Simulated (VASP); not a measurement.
# InAg (R-3m) in VASP: single point with PBE

Aim: the single point of InAg with PBE.

Everything below comes from runs of VASP 6.6.1. Logs are shortened: lines on timing, memory, paths and dates and some standing lists are left out, and cuts for length are marked.

**1. The cell of the first run**

It takes space group R-3m (No. 166, trigonal). Conventional cell: a = 3.390 Å, b = 3.390 Å, c = 12.496 Å, α = 90.00°, β = 90.00°, γ = 120.00°. In (site symmetry -3m) has 6 Ag at 2.86 Å and 6 In at 3.39 Å within 3.8 Å. Ag (site symmetry -3m) has 6 In at 2.86 Å and 6 Ag at 3.39 Å within 3.8 Å.

**2. Single point, PBE**

INCAR

```
SYSTEM = InAg
ALGO     = Normal         ! electronic algorithm
EDIFF    = 1E-6           ! SCF threshold, eV
ENCUT    = 500            ! plane-wave cutoff, eV
GGA      = PE             ! functional
GGA_COMPAT= .FALSE.      
ISIF     = 2              ! what is computed and relaxed
ISMEAR   = -1             ! smearing method
LASPH    = .TRUE.         ! aspherical terms in the spheres
LCHARG   = .TRUE.         ! write CHGCAR
LELF     = .TRUE.         ! ELF
LREAL    = .FALSE.        ! projectors in reciprocal space
LVHAR    = .TRUE.       
LWAVE    = .FALSE.        ! write WAVECAR
NBANDS   = 19             ! bands
NELM     = 120            ! most SCF steps
PREC     = Accurate       ! precision mode
SIGMA    = 0.1            ! smearing width, eV
```

KPOINTS

```
k-points
0
G
  9 9 9
  0 0 0
```

POSCAR

```
InAg
1.0
    3.3897022844      0.0000000000      0.0000000000
   -1.6948511422      2.9355682896      0.0000000000
   -1.6948511422      0.9785227632      4.1653150000
In Ag
1 1
Direct
    0.5000000000      0.5000000000      0.5000000000
    0.0000000000      0.0000000000      0.0000000000
```

Potentials or basis: VASP PAW PBE potentials, release 64 (In_d, Ag).

Run with:

```console
$ cat potpaw_PBE.64/In_d/POTCAR potpaw_PBE.64/Ag/POTCAR > POTCAR
$ mpirun -np 1 vasp_std > vasp.out
```

OUTCAR:

```text
SYSTEM = InAg
   EDIFF = 1E-6
   ENCUT = 500
   GGA = PE
   ISIF = 2
   ISMEAR = -1
   LASPH = .TRUE.
   LREAL = .FALSE.
   NELM = 120
   PREC = Accurate

 ion  position               nearest neighbor table
   1  0.500  0.500  0.500-   2 2.86   2 2.86   2 2.86   2 2.86   2 2.86   2 2.86
   2  0.000  0.000  0.000-   1 2.86   1 2.86   1 2.86   1 2.86   1 2.86   1 2.86

  LATTYP: Found a trigonal (rhomboedric) cell.
 ALAT       =     4.6021599539
 COS(alpha) =     0.7287500303

  Lattice vectors:

 A1 = (  -0.0000000000,  -1.9570455264,   4.1653150000)
 A2 = (   1.6948511422,   0.9785227632,   4.1653150000)
 A3 = (  -1.6948511422,   0.9785227632,   4.1653150000)

Analysis of symmetry for initial positions (statically):
=====================================================================
 Subroutine PRICEL returns:
 Original cell was already a primitive cell.

 Routine SETGRP: Setting up the symmetry group for a
 trigonal (rhombohedral) supercell.

 Subroutine GETGRP returns: Found 12 space group operations
 (whereof 12 operations were pure point group operations)
 out of a pool of 12 trial point group operations.

The static configuration has the point symmetry D_3d.

Analysis of symmetry for dynamics (positions and initial velocities):
=====================================================================
 Subroutine PRICEL returns:
 Original cell was already a primitive cell.

 Routine SETGRP: Setting up the symmetry group for a
 trigonal (rhombohedral) supercell.

 Subroutine GETGRP returns: Found 12 space group operations
 (whereof 12 operations were pure point group operations)
 out of a pool of 12 trial point group operations.

The dynamic configuration has the point symmetry D_3d.

 Subroutine INISYM returns: Found 12 space group operations
 (whereof 12 operations are pure point group operations),
 and found     1 'primitive' translations

----------------------------------------------------------------------------------------

                                     Primitive cell

  volume of cell :      41.4478

  direct lattice vectors                    reciprocal lattice vectors
     3.389702284  0.000000000  0.000000000     0.295011159  0.170324772  0.080025960
    -1.694851142  2.935568290  0.000000000     0.000000000  0.340649544 -0.080025960
    -1.694851142  0.978522763  4.165315000     0.000000000  0.000000000  0.240077881

  length of vectors
     3.389702284  3.389702284  4.602159954     0.349923229  0.349923229  0.240077881

  position of ions in fractional coordinates (direct lattice)
     0.500000000  0.500000000  0.500000000
     0.000000000  0.000000000  0.000000000

  ion indices of the primitive-cell ions
   primitive index   ion index
                 1           1
                 2           2

----------------------------------------------------------------------------------------

 KPOINTS: k-points

Automatic generation of k-mesh.
 Grid dimensions read from file:
 generate k-points for:    9    9    9

 Generating k-lattice:

  Cartesian coordinates                     Fractional coordinates (reciprocal lattice)
     0.032779018  0.018924975  0.008891773     0.111111111  0.000000000 -0.000000000
     0.000000000  0.037849949 -0.008891773     0.000000000  0.111111111  0.000000000
     0.000000000  0.000000000  0.026675320     0.000000000  0.000000000  0.111111111

  Length of vectors
     0.038880359  0.038880359  0.026675320

  Shift w.r.t. Gamma in fractional coordinates (k-lattice)
     0.000000000  0.000000000  0.000000000

 Subroutine IBZKPT returns following result:
 ===========================================

 Found     85 irreducible k-points:

 Following reciprocal coordinates:
            Coordinates               Weight
  0.000000  0.000000  0.000000      1.000000
  0.111111  0.000000 -0.000000      6.000000
  0.222222  0.000000 -0.000000      6.000000
  0.333333  0.000000  0.000000      6.000000
  0.444444  0.000000 -0.000000      6.000000
  0.111111  0.111111 -0.000000      6.000000
[... 16 lines left out ...]
 -0.333333  0.333333 -0.000000      6.000000
  0.444444  0.444444 -0.000000      6.000000
 [... further k-points ...]
   k-points           NKPTS =     85   k-points in BZ     NKDIM =     85   number of bands    NBANDS=     19
   number of dos      NEDOS =    301   number of ions     NIONS =      2
   total plane-waves  NPLWV =  28224
   dimension x,y,z NGX =    28 NGY =   28 NGZ =   36
   dimension x,y,z NGXF=    56 NGYF=   56 NGZF=   72
   ions per type =               1   1
   NGX,Y,Z   is equivalent  to a cutoff of  13.73, 13.73, 13.00 a.u.
   NGXF,Y,Z  is equivalent  to a cutoff of  27.46, 27.46, 26.01 a.u.
 SYSTEM =  InAg
   PREC   = accura    normal or accurate (medium, high low for compatibility)
   ISTART =      0    job   : 0-new  1-cont  2-samecut
   ICHARG =      2    charge: 1-file 2-atom 10-const
   ISPIN  =      1    spin polarized calculation?
   LNONCOLLINEAR =      F non collinear calculations
   LSORBIT =      F    spin-orbit coupling
   LASPH  =      T    aspherical Exc in radial PAW
   ENCUT  =  500.0 eV  36.75 Ry    6.06 a.u.   6.18  6.18  8.39*2*pi/ulx,y,z
   NELM   =    120;   NELMIN=  2; NELMDL= -5     # of ELM steps
   EDIFF  = 0.1E-05   stopping-criterion for ELM
   LREAL  =      F    real-space projection
   EDIFFG = 0.1E-04   stopping-criterion for IOM
   NSW    =      0    number of steps for IOM
   IBRION =     -1    ionic relax: 0-MD 1-quasi-New 2-CG
   NFREE  =      0    steps in history (QN), initial steepest desc. (CG)
   ISIF   =      2    stress and relaxation
   ISYM   =      2    0-nonsym 1-usesym 2-fastsym
   POTIM  = 0.5000    time-step for ionic-motion
   TEBEG  =    0.0;   TEEND  =   0.0 temperature during run
   PSTRESS=    0.0 pullay stress
   NELECT =      24.0000    total number of electrons
   NUPDOWN=      -1.0000    fix difference up-down
   EMIN   =  10.00;   EMAX   =-10.00  energy-range for DOS
   EFERMI =   0.00;   METHOD = LEGACY
   ISMEAR =    -1;   SIGMA  =   0.10  broadening in eV -4-tet -1-fermi 0-gaus
   EFERMI_NEDOS =   21; number of points for ismear=-14 and -15
   IALGO  =     38    algorithm
   IMIX   =      4    mixing-type and parameters
     AMIX     =   0.40;   BMIX     =  1.00
     AMIX_MAG =   1.60;   BMIX_MAG =  1.00
  volume/ion in A,a.u.               =      20.72       139.85
  Fermi-wavevector in a.u.,A,eV,Ry     =   1.364514  2.578558 25.332672  1.861899
  Thomas-Fermi vector in A             =   2.490823
   LORBIT       =      0    0 simple, 1 ext, 2 COOP (PROOUT), +10 PAW based schemes
   GGA     = PE    functional components
   LHFCALC =     F    Hartree Fock is set to
   AEXX    =    0.0000 exact exchange contribution
   IVDW    =     0    specifies the selected vdW correction
   LEPSILON=     F    determine dielectric tensor
   LRPA    =     F    only Hartree local field effects (RPA)
 non-spin polarized calculation
  energy-cutoff  :      500.00
  volume of cell :       41.45
 maximum number of plane-waves:      1068
 NGX is ok and might be reduce to    28
   NGX = 13   NGY = 13   NGZ = 17

 number of electron      24.0000000 magnetization

 Free energy of the ion-electron system (eV)
  ---------------------------------------------------
  ext. energy  EPLUGINS =         0.00000000
  ---------------------------------------------------
  free energy    TOTEN  =        -5.12172026 eV

  energy without entropy =       -5.09630290  energy(sigma->0) =       -5.10901158

 E-fermi :   8.4041     XC(G=0): -11.2392

 val. band max:        8.3598127016   @ k =   0.3333  -0.4444   0.1111
 cond. band min:       8.4241303316   @ k =   0.1111  -0.4444   0.1111
 fundamental gap:      0.0643176300
 Fermi energy:         8.4041375325

 k-point     1 :       0.0000    0.0000    0.0000
  band No.  band energies     occupation
      1      -6.2612      2.00000
      2      -6.2423      2.00000
      3      -6.2423      2.00000
      4      -6.0908      2.00000
      5      -6.0908      2.00000
      6      -0.9868      2.00000
[... 11 lines left out ...]
     18      21.5304      0.00000
     19      21.5304      0.00000

 k-point     2 :       0.1111    0.0000   -0.0000
  band No.  band energies     occupation
      1      -6.2576      2.00000
      2      -6.2298      2.00000
      3      -6.2117      2.00000
      4      -6.1064      2.00000
      5      -6.0909      2.00000
      6      -0.7449      2.00000
[... 11 lines left out ...]
     18      20.4845      0.00000
     19      20.6666      0.00000

 k-point     3 :       0.2222    0.0000   -0.0000
  band No.  band energies     occupation
      1      -6.2853      2.00000
      2      -6.1637      2.00000
      3      -6.1451      2.00000
      4      -6.1401      2.00000
      5      -6.0840      2.00000
      6      -0.0286      2.00000
[... 11 lines left out ...]
     18      19.1346      0.00000
     19      19.8824      0.00000

 k-point     4 :       0.3333    0.0000    0.0000
  band No.  band energies     occupation
      1      -6.3186      2.00000
      2      -6.1905      2.00000
      3      -6.1116      2.00000
      4      -6.0873      2.00000
      5      -6.0210      2.00000
      6       1.1005      2.00000
[... 11 lines left out ...]
     18      17.7822      0.00000
     19      19.5488      0.00000

 k-point     5 :       0.4444    0.0000   -0.0000
  band No.  band energies     occupation
      1      -6.3406      2.00000
      2      -6.2191      2.00000
      3      -6.1107      2.00000
      4      -6.0391      2.00000
      5      -5.9605      2.00000
      6       2.2843      2.00000
[... 11 lines left out ...]
     18      17.0896      0.00000
     19      18.8850      0.00000

 k-point     6 :       0.1111    0.1111   -0.0000
  band No.  band energies     occupation
      1      -6.2549      2.00000
      2      -6.2200      2.00000
      3      -6.1519      2.00000
      4      -6.1315      2.00000
      5      -6.0902      2.00000
      6      -0.3027      2.00000
[... 11 lines left out ...]
     18      18.9444      0.00000
     19      21.9753      0.00000

 k-point     7 :       0.2222    0.1111   -0.0000
  band No.  band energies     occupation
      1      -6.2764      2.00000
      2      -6.1708      2.00000
      3      -6.1583      2.00000
      4      -6.1223      2.00000
      5      -6.0447      2.00000
      6       0.5960      2.00000
[... 11 lines left out ...]
     18      19.3087      0.00000
     19      22.0866      0.00000

 k-point     8 :       0.3333    0.1111    0.0000
  band No.  band energies     occupation
      1      -6.3010      2.00000
      2      -6.2043      2.00000
      3      -6.1303      2.00000
      4      -6.0746      2.00000
      5      -5.9930      2.00000
      6       1.8163      2.00000
[... 256 lines left out ...]
 k-point    20 :       0.3333    0.3333   -0.0000
  band No.  band energies     occupation
      1      -6.2257      2.00000
      2      -6.1945      2.00000
      3      -6.1173      2.00000
      4      -6.1120      2.00000
      5      -6.0592      2.00000
      6       2.4778      2.00000
[... 11 lines left out ...]
     18      21.4922      0.00000
     19      23.7194      0.00000

 k-point    21 :       0.4444    0.3333   -0.0000
  band No.  band energies     occupation
      1      -6.2710      2.00000
      2      -6.2064      2.00000
      3      -6.1671      2.00000
      4      -6.0729      2.00000
      5      -6.0150      2.00000
      6       2.0989      2.00000
[... 11 lines left out ...]
     18      19.8211      0.00000
     19      21.5343      0.00000

 k-point    22 :      -0.4444    0.3333    0.0000
  band No.  band energies     occupation
      1      -6.3225      2.00000
      2      -6.2361      2.00000
      3      -6.1431      2.00000
      4      -6.0684      2.00000
      5      -5.9898      2.00000
      6       1.6632      2.00000
[... 11 lines left out ...]
     18      19.5753      0.00000
     19      21.5072      0.00000

 k-point    23 :      -0.3333    0.3333   -0.0000
  band No.  band energies     occupation
      1      -6.3325      2.00000
      2      -6.2178      2.00000
      3      -6.1322      2.00000
      4      -6.0802      2.00000
      5      -6.0179      2.00000
      6       1.1630      2.00000
[... 11 lines left out ...]
     18      21.2087      0.00000
     19      21.7490      0.00000

 k-point    24 :       0.4444    0.4444   -0.0000
  band No.  band energies     occupation
      1      -6.3431      2.00000
      2      -6.2569      2.00000
      3      -6.1466      2.00000
      4      -6.0349      2.00000
      5      -5.9757      2.00000
      6       1.8789      2.00000
[... 11 lines left out ...]
     18      20.3797      0.00000
     19      20.4606      0.00000

 [... further k-points ...]

------------------------ aborting loop because EDIFF is reached ----------------------------------------

  FORCE on cell =-STRESS in cart. coord.  units (eV):
  Direction    XX          YY          ZZ          XY          YZ          ZX
  --------------------------------------------------------------------------------------
  -------------------------------------------------------------------------------------
  Total        0.7300437      0.7300437      2.8363780     -0.0000000      0.0000000      0.0000000
  in kB       28.2200558     28.2200558    109.6410275     -0.0000000      0.0000000      0.0000000
  external PRESSURE =      55.3603797 kB  Pullay stress =       0.0000000 kB

 VOLUME and BASIS-vectors are now :
 -----------------------------------------------------------------------------
  energy-cutoff  :      500.00
  volume of cell :       41.45
      direct lattice vectors                 reciprocal lattice vectors
     3.389702284  0.000000000  0.000000000     0.295011159  0.170324772  0.080025960
    -1.694851142  2.935568290  0.000000000     0.000000000  0.340649544 -0.080025960
    -1.694851142  0.978522763  4.165315000     0.000000000  0.000000000  0.240077881

 POSITION                                       TOTAL-FORCE (eV/Angst)
 -----------------------------------------------------------------------------------
      0.00000      1.95705      2.08266        -0.000000      0.000000      0.000000
      0.00000      0.00000      0.00000         0.000000     -0.000000      0.000000
 -----------------------------------------------------------------------------------
    total drift:                               -0.000000      0.000000      0.000000

  FREE ENERGIE OF THE ION-ELECTRON SYSTEM (eV)
  ---------------------------------------------------
  free  energy   TOTEN  =        -5.1217202596 eV

  energy  without entropy=       -5.0963029037  energy(sigma->0) =       -5.10901158
```

Wall time 34 s (1 thread of Intel Xeon (Emerald Rapids), shared host); peak memory 0.22 GiB.

What came out:

```
Free energy            : -5.1217 eV
Pressure               : 5.5 GPa
Band gap on the k mesh : zero (bands 12 and 13 overlap by 2.55 eV)
```

Levels at points of the mesh, in eV from the Fermi level:
```
           k point  band 9  band 10  band 11  band 12  band 13  band 14  band 15  band 16
(0.00, 0.00, 0.00)   -4.83    -4.58    -4.58    -0.35     3.24     8.29     8.29    10.52
```

Caveat: the stress differs along the axes, from 3 to 11 GPa; spin-orbit coupling is left out, which moves the levels of the heavy elements.

The gap in the log of VASP goes by the Fermi energy; the results here count the filled bands.